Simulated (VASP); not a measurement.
# Energy of a grain boundary: S3(112) boundary in bcc Mo, shift (0, 0.5)

Wanted: the energy of this boundary, from the rigid shift typed at the start.

Program: VASP 6.6.1. Level of theory: PBE; plane waves and PAW (Mo). Results are calculated unless marked as measured.

## 1. The starting structure

The cell holds 14 atoms: 14 Mo. Cell: a = 2.725 Å, b = 4.451 Å, c = 28.987 Å, α = 90.0°, β = 90.0°, γ = 90.0°. It derives from Mo. Vacuum lies along c.

## 2. Relax the bicrystal

The two grains relax at the boundary, while the held atoms fix the lattice far from it.

Contents of INCAR:

```
SYSTEM = Mo
PREC = Normal
ENCUT = 300
EDIFF = 1E-05
NELM = 120
ISMEAR = -1
SIGMA = 0.1
LREAL = Auto
ALGO = Fast
GGA = PE
NBANDS = 56
LORBIT = 11
LWAVE = .FALSE.
LCHARG = .FALSE.
KPAR = 4
IBRION = 2
NSW = 60
ISIF = 2
EDIFFG = -0.03
POTIM = 0.4
MAXMIX = 40
```

Contents of POSCAR:

```
Mo
1.0
    2.7253819457      0.0000000000      0.0000000000
    0.0000000000      4.4505300808      0.0000000000
    0.0000000000      0.0000000000     28.9866031814
Mo
14
Selective dynamics
Direct
    0.9999999999      0.0000000000      0.1724934781  F F F
    0.3333333333      0.5000000000      0.2168159315  F F F
    0.6666666666      0.0000000000      0.2611383850  F F F
    1.0000000000      0.5000000000      0.3054608384  T T T
    0.3333333333      0.0000000000      0.3497832919  T T T
    0.6666666667      0.5000000000      0.3941057453  T T T
    0.0000000000      0.0000000000      0.4384281987  T T T
    0.3333333333      0.5000000000      0.5270731056  T T T
    1.0000000000      0.0000000000      0.5713955591  T T T
    0.6666666666      0.5000000000      0.6157180125  T T T
    0.3333333333      0.0000000000      0.6600404660  T T T
    0.9999999999      0.5000000000      0.7043629194  T T T
    0.6666666666      0.0000000000      0.7486853729  T T T
    0.3333333332      0.5000000000      0.7930078263  T T T
```

Contents of KPOINTS:

```
Automatic mesh
0
Gamma
9 5 1
0 0 0
```

Potentials, in the order of the species: Mo (PBE family, release 64).

Run with:

```sh
mpirun -np 4 vasp_std
```

What it wrote:

```text
[banner, memory and clock lines left out]
running    4 mpi-ranks, on    1 nodes
 distrk:  each k-point on    1 cores,    4 groups
 distr:  one band on    1 cores,    1 groups

 POSCAR found type information on POSCAR Mo
 POSCAR found :  1 types and      14 ions
 LDA part: xc-table for (Slater+PW92), standard interpolation
 POSCAR, INCAR and KPOINTS ok, starting setup
 FFT: planning ... GRIDC
 FFT: planning ... GRID_SOFT
 FFT: planning ... GRID
 WAVECAR not read
 entering main loop
       N       E                     dE             d eps       ncg     rms          rms(c)
DAV:   1     0.236243286012E+03    0.23624E+03   -0.25753E+04  1680   0.817E+02
DAV:   2    -0.117569610812E+03   -0.35381E+03   -0.32455E+03  2024   0.208E+02
DAV:   3    -0.156229005555E+03   -0.38659E+02   -0.37082E+02  2720   0.544E+01
DAV:   4    -0.158048574107E+03   -0.18196E+01   -0.17589E+01  2528   0.121E+01
DAV:   5    -0.158150115194E+03   -0.10154E+00   -0.99137E-01  2776   0.253E+00    0.490E+01
RMM:   6    -0.171234200486E+03   -0.13084E+02   -0.13985E+02  2496   0.238E+01    0.261E+01
RMM:   7    -0.304619987637E+03   -0.13339E+03   -0.23769E+02  2642   0.404E+01    0.347E+01
RMM:   8    -0.153467972092E+03    0.15115E+03   -0.64887E+01  1737   0.253E+01    0.152E+01
RMM:   9    -0.165585813615E+03   -0.12118E+02   -0.44412E+01  2407   0.133E+01    0.204E+01
RMM:  10    -0.149529751475E+03    0.16056E+02   -0.20379E+01  2190   0.963E+00    0.103E+01
RMM:  11    -0.146392232896E+03    0.31375E+01   -0.61209E+00  1891   0.680E+00    0.536E+00
RMM:  12    -0.146376603634E+03    0.15629E-01   -0.23433E+00  2464   0.315E+00    0.514E+00
RMM:  13    -0.146397435699E+03   -0.20832E-01   -0.34466E-01  2487   0.121E+00    0.521E+00
RMM:  14    -0.146178082076E+03    0.21935E+00   -0.13595E-01  2011   0.909E-01    0.488E+00
RMM:  15    -0.146022773394E+03    0.15531E+00   -0.66191E-01  2433   0.138E+00    0.468E+00
RMM:  16    -0.145962011130E+03    0.60762E-01   -0.46159E-01  2376   0.139E+00    0.444E+00
RMM:  17    -0.145972044651E+03   -0.10034E-01   -0.65239E-01  2550   0.147E+00    0.480E+00
RMM:  18    -0.146463840949E+03   -0.49180E+00   -0.10863E+00  2731   0.181E+00    0.621E+00
RMM:  19    -0.146242453756E+03    0.22139E+00   -0.17917E-01  2131   0.926E-01    0.542E+00
RMM:  20    -0.145866451100E+03    0.37600E+00   -0.46516E-01  2427   0.121E+00    0.347E+00
RMM:  21    -0.145732072833E+03    0.13438E+00   -0.19910E-01  2389   0.823E-01    0.228E+00
RMM:  22    -0.145690141824E+03    0.41931E-01   -0.75349E-02  2464   0.481E-01    0.169E+00
RMM:  23    -0.145723352300E+03   -0.33210E-01   -0.92727E-03  1831   0.289E-01    0.190E+00
RMM:  24    -0.145658243875E+03    0.65108E-01   -0.75344E-02  2510   0.506E-01    0.989E-01
RMM:  25    -0.145645090069E+03    0.13154E-01   -0.43588E-02  2422   0.362E-01    0.460E-01
RMM:  26    -0.145643399179E+03    0.16909E-02   -0.98717E-03  2485   0.184E-01    0.283E-01
RMM:  27    -0.145644300991E+03   -0.90181E-03   -0.78771E-04  2006   0.728E-02    0.314E-01
RMM:  28    -0.145643273509E+03    0.10275E-02   -0.23105E-03  2267   0.884E-02    0.185E-01
RMM:  29    -0.145643153394E+03    0.12011E-03   -0.16026E-03  2433   0.676E-02    0.103E-01
RMM:  30    -0.145643294624E+03   -0.14123E-03   -0.12638E-04  1782   0.331E-02    0.111E-01
RMM:  31    -0.145643348859E+03   -0.54235E-04   -0.70405E-05  1484   0.184E-02    0.903E-02
RMM:  32    -0.145643313065E+03    0.35793E-04   -0.66254E-05  1477   0.147E-02    0.729E-02
RMM:  33    -0.145643298683E+03    0.14382E-04   -0.12034E-04  1924   0.197E-02    0.432E-02
RMM:  34    -0.145643305992E+03   -0.73089E-05   -0.19935E-05  1077   0.104E-02
   1 F= -.14564331E+03 E0= -.14543127E+03  d E =-.145643E+03
 curvature:   0.00 expect dE= 0.000E+00 dE for cont linesearch  0.000E+00
 trial: gam= 0.00000 g(F)=  0.295E+00 g(S)=  0.000E+00 ort = 0.000E+00 (trialstep = 0.100E+01)
 search vector abs. value=  0.295E+00
 bond charge predicted
       N       E                     dE             d eps       ncg     rms          rms(c)
DAV:   1    -0.145884698569E+03   -0.24140E+00   -0.34027E+01  1680   0.197E+01    0.131E+00
RMM:   2    -0.146196331940E+03   -0.31163E+00   -0.13542E+00  1978   0.291E+00    0.381E+00
RMM:   3    -0.146268032998E+03   -0.71701E-01   -0.50304E-01  2382   0.142E+00    0.402E+00
RMM:   4    -0.146000727244E+03    0.26731E+00   -0.12816E-01  1914   0.933E-01    0.255E+00
RMM:   5    -0.145925262624E+03    0.75465E-01   -0.18525E-01  2161   0.786E-01    0.156E+00
RMM:   6    -0.145904205281E+03    0.21057E-01   -0.86127E-02  2412   0.485E-01    0.101E+00
RMM:   7    -0.145895455510E+03    0.87498E-02   -0.22650E-02  2475   0.272E-01    0.685E-01
RMM:   8    -0.145892386902E+03    0.30686E-02   -0.12376E-02  2469   0.177E-01    0.452E-01
RMM:   9    -0.145891413665E+03    0.97324E-03   -0.35462E-03  2501   0.101E-01    0.351E-01
RMM:  10    -0.145891149243E+03    0.26442E-03   -0.11569E-03  2407   0.577E-02    0.293E-01
RMM:  11    -0.145890726987E+03    0.42226E-03   -0.73076E-04  2333   0.469E-02    0.220E-01
RMM:  12    -0.145890609992E+03    0.11700E-03   -0.26645E-04  2027   0.272E-02    0.186E-01
RMM:  13    -0.145890473711E+03    0.13628E-03   -0.15693E-04  1945   0.238E-02    0.153E-01
RMM:  14    -0.145890347635E+03    0.12608E-03   -0.22094E-04  2202   0.270E-02    0.104E-01
RMM:  15    -0.145890322307E+03    0.25328E-04   -0.44825E-05  1306   0.150E-02    0.880E-02
RMM:  16    -0.145890273699E+03    0.48608E-04   -0.13986E-04  2071   0.204E-02    0.547E-02
RMM:  17    -0.145890254864E+03    0.18836E-04   -0.28927E-05  1129   0.142E-02    0.367E-02
RMM:  18    -0.145890246198E+03    0.86655E-05   -0.18341E-04  2292   0.234E-02    0.388E-03
RMM:  19    -0.145890247281E+03   -0.10828E-05   -0.94469E-06  1025   0.846E-03
   2 F= -.14589025E+03 E0= -.14568390E+03  d E =-.246941E+00
[... from here on, the cycles between the ionic steps are left out ...]
   3 F= -.14605747E+03 E0= -.14585647E+03  d E =-.414168E+00
   4 F= -.14617219E+03 E0= -.14597147E+03  d E =-.114712E+00
   5 F= -.14644320E+03 E0= -.14624109E+03  d E =-.385723E+00
   6 F= -.14660780E+03 E0= -.14639589E+03  d E =-.550330E+00
   7 F= -.14662464E+03 E0= -.14641639E+03  d E =-.567171E+00
   8 F= -.14671945E+03 E0= -.14651176E+03  d E =-.948036E-01
   9 F= -.14691395E+03 E0= -.14670744E+03  d E =-.289309E+00
  10 F= -.14656494E+03 E0= -.14635727E+03  d E =0.597022E-01
  11 F= -.14693627E+03 E0= -.14672962E+03  d E =-.311628E+00
  12 F= -.14704046E+03 E0= -.14683690E+03  d E =-.104191E+00
  13 F= -.14722474E+03 E0= -.14702919E+03  d E =-.288470E+00
  14 F= -.14724049E+03 E0= -.14704747E+03  d E =-.304213E+00
  15 F= -.14729654E+03 E0= -.14710317E+03  d E =-.560517E-01
  16 F= -.14737301E+03 E0= -.14717908E+03  d E =-.132529E+00
  17 F= -.14742920E+03 E0= -.14723553E+03  d E =-.561824E-01
  18 F= -.14755882E+03 E0= -.14736579E+03  d E =-.185809E+00
  19 F= -.14762128E+03 E0= -.14742998E+03  d E =-.248267E+00
  20 F= -.14763280E+03 E0= -.14744075E+03  d E =-.259783E+00
  21 F= -.14769197E+03 E0= -.14750020E+03  d E =-.591671E-01
  22 F= -.14783881E+03 E0= -.14764804E+03  d E =-.206011E+00
  23 F= -.14798275E+03 E0= -.14779391E+03  d E =-.349950E+00
  24 F= -.14811643E+03 E0= -.14792611E+03  d E =-.133683E+00
  25 F= -.14816306E+03 E0= -.14797153E+03  d E =-.180309E+00
  26 F= -.14820688E+03 E0= -.14801587E+03  d E =-.438223E-01
  27 F= -.14821998E+03 E0= -.14802965E+03  d E =-.569195E-01
  28 F= -.14825463E+03 E0= -.14806386E+03  d E =-.346536E-01
  29 F= -.14825946E+03 E0= -.14806846E+03  d E =-.394800E-01
  30 F= -.14827572E+03 E0= -.14808533E+03  d E =-.162622E-01
  31 F= -.14827901E+03 E0= -.14808903E+03  d E =-.195521E-01
  32 F= -.14829116E+03 E0= -.14810126E+03  d E =-.121478E-01
  33 F= -.14829337E+03 E0= -.14810352E+03  d E =-.143592E-01
  34 F= -.14829684E+03 E0= -.14810786E+03  d E =-.347656E-02
  35 F= -.14829689E+03 E0= -.14810779E+03  d E =-.351882E-02
  36 F= -.14829764E+03 E0= -.14810866E+03  d E =-.748161E-03
  37 F= -.14829766E+03 E0= -.14810870E+03  d E =-.774080E-03
  38 F= -.14829829E+03 E0= -.14810921E+03  d E =-.630446E-03
  39 F= -.14829891E+03 E0= -.14810961E+03  d E =-.125344E-02
 curvature:  -6.26 expect dE=-0.229E-02 dE for cont linesearch -0.568E-05
 trial: gam= 0.99040 g(F)=  0.365E-03 g(S)=  0.000E+00 ort = 0.267E-04 (trialstep = 0.182E+01)
 search vector abs. value=  0.119E-02
 bond charge predicted
       N       E                     dE             d eps       ncg     rms          rms(c)
DAV:   1    -0.148299544325E+03   -0.63561E-03   -0.42463E-01  1680   0.222E+00    0.826E-02
RMM:   2    -0.148299455674E+03    0.88651E-04   -0.13765E-03  1761   0.155E-01    0.332E-02
RMM:   3    -0.148299499331E+03   -0.43658E-04   -0.79798E-04  2244   0.608E-02    0.205E-02
RMM:   4    -0.148299522917E+03   -0.23586E-04   -0.14471E-04  1868   0.278E-02    0.136E-02
RMM:   5    -0.148299532200E+03   -0.92825E-05   -0.29546E-05  1204   0.125E-02
  40 F= -.14829953E+03 E0= -.14811028E+03  d E =-.617829E-03
 trial-energy change:   -0.000618  1 .order   -0.000548   -0.000712   -0.000385
 step:   2.5783(harm=  3.9559)  dis= 0.01235  next Energy=  -148.299618 (dE=-0.704E-03)
 reached required accuracy - stopping structural energy minimisation
```

Elapsed: 16 min, on 4 MPI ranks of Intel Xeon Platinum 8259CL at 2.50GHz (Skylake/Cascade Lake), shared host; peak memory 0.95 GiB.

The logs omit lines about the potential files and the build; timing stands in the text.

Parts of OUTCAR (step 2):

```text
ion  position               nearest neighbor table
   1  1.000  0.000  0.172-   2 2.73   2 2.73   3 2.73   2 3.15   2 3.15   3 3.15
   2  0.333  0.500  0.217-   1 2.73   1 2.73   4 2.73   3 2.73   3 2.73   1 3.15   1 3.15   4 3.15
                             3 3.15   3 3.15
   3  0.667  0.000  0.261-   4 2.73   4 2.73   1 2.73   5 2.73   2 2.73   2 2.73   4 3.15   4 3.15
                             5 3.15   1 3.15   2 3.15   2 3.15
   4  0.000  0.500  0.305-   3 2.73   3 2.73   6 2.73   2 2.73   5 2.73   5 2.73   3 3.15   3 3.15
                             6 3.15   2 3.15   5 3.15   5 3.15
   5  0.333  0.000  0.350-   7 2.73   6 2.73   6 2.73   3 2.73   4 2.73   4 2.73   7 3.15   6 3.15
                             6 3.15   3 3.15   4 3.15   4 3.15
   6  0.667  0.500  0.394-   7 2.73   7 2.73   5 2.73   5 2.73   4 2.73   5 3.15   5 3.15   7 3.15
                             7 3.15   4 3.15
   7  0.000  0.000  0.438-   5 2.73   6 2.73   6 2.73   5 3.15   6 3.15   6 3.15
   8  0.333  0.500  0.527-  10 2.73   9 2.73   9 2.73  10 3.15   9 3.15   9 3.15
   9  0.000  0.000  0.571-  10 2.73  10 2.73  11 2.73   8 2.73   8 2.73  10 3.15  10 3.15  11 3.15
                             8 3.15   8 3.15
  10  0.667  0.500  0.616-   9 2.73   9 2.73   8 2.73  12 2.73  11 2.73  11 2.73   9 3.15   9 3.15
                             8 3.15  12 3.15  11 3.15  11 3.15
  11  0.333  0.000  0.660-  12 2.73  12 2.73   9 2.73  13 2.73  10 2.73  10 2.73  12 3.15  12 3.15
                            13 3.15   9 3.15  10 3.15  10 3.15
  12  1.000  0.500  0.704-  11 2.73  11 2.73  10 2.73  14 2.73  13 2.73  13 2.73  11 3.15  11 3.15
                            14 3.15  10 3.15  13 3.15  13 3.15
  13  0.667  0.000  0.749-  14 2.73  14 2.73  11 2.73  12 2.73  12 2.73  14 3.15  14 3.15  11 3.15
                            12 3.15  12 3.15
  14  0.333  0.500  0.793-  13 2.73  13 2.73  12 2.73  13 3.15  13 3.15  12 3.15

  LATTYP: Found a simple orthorhombic cell.
 ALAT       =     2.7253819457
 B/A-ratio  =     1.6329931619
 C/A-ratio  =    10.6357948203

 Subroutine GETGRP returns: Found  2 space group operations
 (whereof  2 operations were pure point group operations)

The static configuration has the point symmetry C_1h.

 Found     15 irreducible k-points:

   k-points           NKPTS =     15   k-points in BZ     NKDIM =     15   number of bands    NBANDS=     56

   dimension x,y,z NGX =    12 NGY =   20 NGZ =  126
   dimension x,y,z NGXF=    24 NGYF=   40 NGZF=  252

   ENCUT  =  300.0 eV  22.05 Ry    4.70 a.u.   3.85  6.29 40.94*2*pi/ulx,y,z

   NELECT =      84.0000    total number of electrons

 k-points in reciprocal lattice and weights: Automatic mesh
   0.00000000  0.00000000  0.00000000       0.022
   0.11111111  0.00000000  0.00000000       0.044
   0.22222222  0.00000000  0.00000000       0.044
   0.33333333  0.00000000  0.00000000       0.044
   0.44444444  0.00000000  0.00000000       0.044
   0.00000000  0.20000000  0.00000000       0.044
   0.11111111  0.20000000  0.00000000       0.089
   0.22222222  0.20000000  0.00000000       0.089
   0.33333333  0.20000000  0.00000000       0.089
[...]
0.33333333  0.40000000  0.00000000       0.089
   0.44444444  0.40000000  0.00000000       0.089

 average (electrostatic) potential at core
       1 -40.7183       2 -40.8536       3 -40.9930       4 -40.8900       5 -40.8548
       6 -40.8169       7 -40.7037       8 -40.7511       9 -40.6892      10 -40.7918
      11 -40.8398      12 -40.9181      13 -40.7494      14 -40.5812

 E-fermi :   2.7045

 k-point     1 :       0.0000    0.0000    0.0000
  band No.  band energies     occupation
    ...
     40       1.6989      1.99991
     41       1.7612      1.99984
     42       2.3181      1.95888
     43       2.4111      1.89903
     44       2.6881      1.08193
     45       3.2453      0.00892
     46       3.3268      0.00396
     47       3.4986      0.00071
     48       3.6596      0.00014
     49       3.7315      0.00007
    ...

 k-point     2 :       0.1111    0.0000    0.0000
  band No.  band energies     occupation
    ...
     42       1.8409      1.99964
     43       2.3734      1.92961
     44       2.5159      1.73646
     45       2.5577      1.62537
     46       2.5930      1.50607
     47       2.9111      0.22476
     48       3.1818      0.01677
     49       3.2300      0.01039
     50       3.6153      0.00022
     51       3.6562      0.00015
    ...

 k-point     3 :       0.2222    0.0000    0.0000
  band No.  band energies     occupation
    ...
     42       2.2729      1.97365
     43       2.3124      1.96111
     44       2.4938      1.78315
     45       2.6911      1.06699
     46       2.7105      0.96988
     47       2.8459      0.39109
     48       2.9778      0.12214
     49       3.2011      0.01384
     50       3.2998      0.00518
     51       3.4910      0.00077
    ...

  Total       -7.7631726     -6.8965350     -4.1619129      0.0000000      0.0000000      0.7073148
  in kB      -35.3763794    -31.4271564    -18.9656236      0.0000000      0.0000000      3.2231972
  external PRESSURE =     -28.5897198 kB  Pullay stress =       0.0000000 kB

  energy-cutoff  :      300.00
  volume of cell :      351.59
      direct lattice vectors                 reciprocal lattice vectors
     2.725381946  0.000000000  0.000000000     0.366921048  0.000000000  0.000000000
     0.000000000  4.450530081  0.000000000     0.000000000  0.224692336  0.000000000
     0.000000000  0.000000000 28.986603181     0.000000000  0.000000000  0.034498696

 POSITION                                       TOTAL-FORCE (eV/Angst)
 -----------------------------------------------------------------------------------
      2.72538      0.00000      5.00000        -0.032473      0.000000      1.679864
      0.90846      2.22527      6.28476        -0.285921      0.000000     -0.936584
      1.81692      0.00000      7.56951         0.251502      0.000000     -0.702386
      2.70825      2.22527      8.83877         0.022788      0.000000     -0.000131
      0.87635      0.00000     10.15218         0.009885      0.000000     -0.007675
      1.78775      2.22527     11.42812         0.021172      0.000000     -0.008797
      2.67954      0.00000     12.67983         0.018842      0.000000     -0.005116
      0.93563      2.22527     14.04393        -0.027684      0.000000     -0.002009
      2.72146      0.00000     15.40717        -0.005795      0.000000      0.000191
      1.83711      2.22527     16.63502         0.013542      0.000000     -0.009439
      0.91588      0.00000     17.96089         0.013157      0.000000      0.011632
      0.04300      2.22527     19.24035        -0.000258      0.000000      0.004061
      1.77733      0.00000     20.53376         0.008078      0.000000     -0.017993
      0.87077      2.22527     21.61288        -0.006835      0.000000     -0.005618
 -----------------------------------------------------------------------------------
    total drift:                                0.015321      0.000000      0.003932

  FREE ENERGIE OF THE ION-ELECTRON SYSTEM (eV)
  ---------------------------------------------------
  free  energy   TOTEN  =      -148.2995321996 eV

  energy  without entropy=     -147.9210280942  energy(sigma->0) =     -148.11028015

 reached required accuracy - stopping structural energy minimisation

 total charge
# of ion       s       p       d       tot
------------------------------------------
    1        0.484   0.298   4.291   5.074
    2        0.512   0.490   4.302   5.304
    3        0.523   0.546   4.341   5.410
    4        0.521   0.562   4.349   5.432
    5        0.524   0.560   4.352   5.436
    6        0.524   0.552   4.349   5.426
    7        0.525   0.534   4.353   5.413
    8        0.510   0.542   4.296   5.349
    9        0.525   0.531   4.360   5.416
   10        0.522   0.546   4.350   5.418
   11        0.522   0.559   4.354   5.435
   12        0.535   0.565   4.393   5.493
   13        0.523   0.500   4.354   5.377
   14        0.529   0.343   4.408   5.280
--------------------------------------------------
tot          7.279   7.130  60.853  75.263

[... 3 further parts left out ...]
```

The data set Mo keeps the semicore shell frozen, which is cheaper and a little less accurate. The run keeps the 2 symmetry operations of its start, so it cannot find a distortion of lower symmetry.

The steps of the relaxation (22 of 40):

```csv
step,energy less that of the first step (eV),largest force (eV/Å)
1,0.0000,1.6779
3,-0.4142,0.7237
5,-0.7999,0.8559
7,-0.9813,1.1529
8,-1.0761,1.0902
10,-0.9216,2.0386
12,-1.3972,0.6983
14,-1.5972,0.8762
16,-1.7297,0.6013
18,-1.9155,0.5863
20,-1.9895,0.7975
21,-2.0487,0.7932
23,-2.3394,0.8389
25,-2.5198,0.4148
27,-2.5767,0.3868
29,-2.6162,0.2361
31,-2.6357,0.2128
33,-2.6501,0.1313
34,-2.6535,0.0570
36,-2.6543,0.0468
38,-2.6550,0.0379
40,-2.6562,0.0278
```

The atoms that moved most (Å):

```csv
atom,dx,dy,dz,length
Mo14,-0.038,0.000,-1.374,1.374
Mo8,0.027,0.000,-1.234,1.234
Mo10,0.020,0.000,-1.213,1.213
Mo12,0.043,0.000,-1.177,1.178
Mo11,0.007,0.000,-1.171,1.171
Mo13,-0.040,0.000,-1.168,1.169
Mo9,-0.004,0.000,-1.156,1.156
Mo7,-0.046,0.000,-0.029,0.054
```

Final coordinates:

```cif
data_structure
_symmetry_space_group_name_H-M 'P 1'
_symmetry_Int_Tables_number 1
_cell_length_a 2.7254
_cell_length_b 4.4505
_cell_length_c 28.9866
_cell_angle_alpha 90.000
_cell_angle_beta 90.000
_cell_angle_gamma 90.000
_cell_volume 351.59
loop_
_atom_site_label
_atom_site_type_symbol
_atom_site_fract_x
_atom_site_fract_y
_atom_site_fract_z
_atom_site_occupancy
Mo1 Mo 0.00000 0.00000 0.17249 1
Mo2 Mo 0.33333 0.50000 0.21682 1
Mo3 Mo 0.66667 0.00000 0.26114 1
Mo4 Mo 0.99371 0.50000 0.30493 1
Mo5 Mo 0.32155 0.00000 0.35024 1
Mo6 Mo 0.65596 0.50000 0.39426 1
Mo7 Mo 0.98318 0.00000 0.43744 1
Mo8 Mo 0.34330 0.50000 0.48450 1
Mo9 Mo 0.99856 0.00000 0.53153 1
Mo10 Mo 0.67407 0.50000 0.57389 1
Mo11 Mo 0.33606 0.00000 0.61963 1
Mo12 Mo 0.01578 0.50000 0.66377 1
Mo13 Mo 0.65214 0.00000 0.70839 1
Mo14 Mo 0.31951 0.50000 0.74562 1
```

Numbers from this step:

```yaml
electronic_cycles: 427
electrons: 84
free_energy_toten: -148.2995 eV
energy_at_zero_smearing: -148.1103 eV
fermi_energy: 2.704 eV
metallic: yes
```

The run ended after 40 ionic steps, 2.656 eV below its first step, once the forces on the free atoms met EDIFFG = -0.03.

(Continued in part 2 of 3.)

[Lines on the potential files, build, host, timing and source positions are cut from VASP's logs without a mark.]

[Logs are printed without paths, hosts, clocks, repeated set-up lines and the standing remarks that a program may print on its own settings, such as how far it seeks lower states.]

[Hosts, paths, dates, database ids (printed as entryN), source tags and the programs' standing remarks are cut or masked in the printed files.]

[Runs that stopped without an error message from VASP are left out.]

[In band tables of VASP the shares of atoms and orbitals are scaled to a sum of 1 inside the atoms' spheres.]
